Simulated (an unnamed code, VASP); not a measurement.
# Cross-check of GaP between VASP and the unnamed code, part 2 of 2

One calculation is typed for both programs; each brings its own data sets. How far apart do they land? Of the first pair: The structure shown is the end of the unnamed-code relaxation below.

VASP 6.6.1 and the unnamed code.

So far, gap on the k-mesh: step 4 (side by side) 1.84.

## (6) VASP: single point, LDA, start cell, pair 2

Level of this step: LDA; plane waves and PAW (Ga_d, P) (VASP).

The same cell, functional (in two slightly different forms), mesh and smearing now go to VASP, with its own data sets.

Contents of INCAR:

```
SYSTEM = GaP
PREC = Accurate
ENCUT = 400
EDIFF = 1E-06
NELM = 120
ISMEAR = 0
SIGMA = 0.02
LREAL = .FALSE.
ALGO = Normal
GGA = CA
NBANDS = 15
LORBIT = 11
LWAVE = .FALSE.
LCHARG = .FALSE.
ISIF = 2
LDIPOL = .TRUE.
IDIPOL = 3
DIPOL = 0.5 0.5 0.407
LVHAR = .TRUE.
LASPH = .TRUE.
GGA_COMPAT = .FALSE.
EFERMI = MIDGAP
NELMDL = -8
KPAR = 2
```

Contents of POSCAR:

```
GaP
1.0
    3.9000010000      0.0000000000      0.0000000000
   -1.9500000000      3.3775000000      0.0000000000
    0.0000000000      0.0000000000     24.6000000000
Ga P
1 1
Direct
    0.3333331492      0.6666664693      0.4146341463
    0.6666664464      0.3333332346      0.3983739837
```

Contents of KPOINTS:

```
Automatic mesh
0
Gamma
9 9 1
0 0 0
```

Potentials, in the order of the species: Ga_d and P (LDA family, release 64).

The run is started by

```console
$ mpirun -np 2 vasp_std
```

Numbers of over 12 decimals in the logs are rounded to 6 here.

What it wrote:

```text
[... set-up lines as in an earlier step ...]
 entering main loop
       N       E                     dE             d eps       ncg     rms          rms(c)
DAV:   1     0.703751652227E+02    0.70375E+02   -0.65372E+03   440   0.721E+02
DAV:   2    -0.284253218084E+01   -0.73218E+02   -0.71284E+02   445   0.169E+02
DAV:   3    -0.951104820130E+01   -0.66685E+01   -0.66257E+01   487   0.526E+01
DAV:   4    -0.978937843301E+01   -0.27833E+00   -0.27816E+00   532   0.119E+01
[...]
DAV:  24    -0.927846416386E+01   -0.23929E-05   -0.75656E-08   355   0.205E-03    0.653E-04
DAV:  25    -0.927846529036E+01   -0.11265E-05   -0.37646E-08   320   0.123E-03    0.150E-04
DAV:  26    -0.927846546513E+01   -0.17477E-06   -0.52424E-09   369   0.541E-04
   1 F= -.92784655E+01 E0= -.92784655E+01  d E =0.000000E+00
```

OUTCAR, selected parts (step 6):

```text
  Total       -1.6591866     -1.6591867     -0.1230775     -0.0000002      0.0000000      0.0000000
  in kB       -8.2037164     -8.2037167     -0.6085470     -0.0000012      0.0000000      0.0000000
  external PRESSURE =      -5.6719934 kB  Pullay stress =       0.0000000 kB

 POSITION                                       TOTAL-FORCE (eV/Angst)
 -----------------------------------------------------------------------------------
      0.00000      2.25167     10.20000         0.000000     -0.000000     -0.167954
      1.95000      1.12583      9.80000        -0.000000      0.000000      0.167954
 -----------------------------------------------------------------------------------
    total drift:                                0.000165      0.000253      0.002183

  FREE ENERGIE OF THE ION-ELECTRON SYSTEM (eV)
  ---------------------------------------------------
  free  energy   TOTEN  =        -9.2784654651 eV

  energy  without entropy=       -9.2784654651  energy(sigma->0) =       -9.27846547

[... 1 part as in an earlier step ...]

[... 2 further parts left out ...]
[key lines of the parts left out:]
E-fermi :  -3.6136
```

The run ends at a pressure of -0.57 GPa, with forces up to 0.17 eV/Å.

## (7) Differences

What differs besides the data sets and the points named for the pairs above, as far as they apply: the unnamed code takes its cutoff from its data sets, VASP runs at 400 eV. Total energies have different zeros and are not compared.

Forces (eV/Å; atoms numbered as in POSCAR):

| atom | unnamed code x, y, z | VASP x, y, z |
| --- | --- | --- |
| Ga1 | 0.000, 0.000, -0.171 | 0.000, 0.000, -0.168 |
| P2 | 0.000, 0.000, 0.170 | 0.000, 0.000, 0.168 |

The forces differ by 1.6 meV/Å r.m.s., which is 1.6 % of the r.m.s. force of 0.097 eV/Å (both taken over all components). Where the cell holds vacuum, a pressure given here is an average over it and none of the material.

## (8) the unnamed code: relaxation, LDA

This run makes the geometry at which the two programs are then compared.

The structure compared here is the end of the unnamed-code relaxation.

This is the run of step 5 again, met here at its other cell.

## (9) VASP: single point, LDA, relaxed cell, pair 3

The same cell, functional (in two slightly different forms), mesh and smearing now go to VASP, with its own data sets.

INCAR is that of step 6.

Contents of POSCAR:

```
GaP
1.0
    3.8271330112      0.0000000000      0.0000000000
   -1.9135665056      3.3143944114      0.0000000000
    0.0000000000      0.0000000000     24.6000000000
Ga P
1 1
Direct
    0.3333333333      0.6666666667      0.4134216414
    0.6666666667      0.3333333333      0.3995864887
```

KPOINTS is that of step 6.

The run is started by

```console
$ mpirun -np 2 vasp_std
```

What it wrote:

```text
[... set-up lines as in an earlier step ...]
 entering main loop
       N       E                     dE             d eps       ncg     rms          rms(c)
DAV:   1     0.721143765812E+02    0.72114E+02   -0.65591E+03   440   0.724E+02
DAV:   2    -0.268096237722E+01   -0.74795E+02   -0.71804E+02   468   0.170E+02
DAV:   3    -0.959304966278E+01   -0.69121E+01   -0.68817E+01   474   0.534E+01
DAV:   4    -0.986534928079E+01   -0.27230E+00   -0.27203E+00   545   0.117E+01
[...]
DAV:  24    -0.931411503538E+01   -0.11284E-05   -0.28638E-08   341   0.109E-03    0.104E-03
DAV:  25    -0.931411709061E+01   -0.20552E-05   -0.60292E-08   320   0.126E-03    0.360E-04
DAV:  26    -0.931411724623E+01   -0.15562E-06   -0.67123E-09   362   0.849E-04
   1 F= -.93141172E+01 E0= -.93141172E+01  d E =0.000000E+00
```

Hardware: 2 MPI ranks of Intel Xeon at 2.60GHz (Ice Lake), shared host.

Parts of OUTCAR (step 9):

```text
  Total       -0.0320248     -0.0320248     -0.0542585      0.0000000     -0.0000000      0.0000000
  in kB       -0.1644312     -0.1644312     -0.2785900      0.0000000     -0.0000000      0.0000000
  external PRESSURE =      -0.2024841 kB  Pullay stress =       0.0000000 kB

 POSITION                                       TOTAL-FORCE (eV/Angst)
 -----------------------------------------------------------------------------------
     -0.00000      2.20960     10.17017        -0.000000      0.000000      0.002716
      1.91357      1.10480      9.82983         0.000000     -0.000000     -0.002716
 -----------------------------------------------------------------------------------
    total drift:                               -0.000000     -0.000000     -0.001595

  FREE ENERGIE OF THE ION-ELECTRON SYSTEM (eV)
  ---------------------------------------------------
  free  energy   TOTEN  =        -9.3141172462 eV

  energy  without entropy=       -9.3141172462  energy(sigma->0) =       -9.31411725

[... 1 part as in an earlier step ...]

[... 2 further parts left out ...]
[key lines of the parts left out:]
E-fermi :  -3.3667
```

The run ends at a pressure of -0.02 GPa, with forces up to 0.0027 eV/Å.

## (10) Comparison

The two programs side by side:

```
              quantity  unnamed  VASP  difference
gap on the k mesh (eV)   1.834  1.868      -0.034
```

A gap on the mesh is an upper bound, since the band edges may lie between its points. Where the cell holds vacuum, a pressure given here is an average over it and none of the material.

## (11) Outcome

```json
{
  "difference in gap on the k mesh (single point, LDA, relaxed cell, pair 1)": "-0.034 eV",
  "r.m.s. force difference (single point, LDA, start cell, pair 2)": "1.6 meV/Å",
  "difference in gap on the k mesh (single point, LDA, relaxed cell, pair 3)": "-0.034 eV"
}
```

In words: The difference in gap on the k mesh is -0.034 eV (single point, LDA, relaxed cell, pair 3), within the 0.08 eV picked in this series as the mark of a large difference. Such differences can come from data sets, numerical settings and the points named under the comparisons, not from the functional's error against experiment.

[Lines on the potential files, build, host, timing and source positions are cut from VASP's logs without a mark.]

[Logs are printed without paths, hosts, clocks, repeated set-up lines and the standing remarks that a program may print on its own settings, such as how far it seeks lower states.]

[Hosts, paths, dates, database ids (printed as entryN), source tags and the programs' standing remarks are cut or masked in the printed files.]

[VASP runs that did not converge can be left out without a line of their own.]
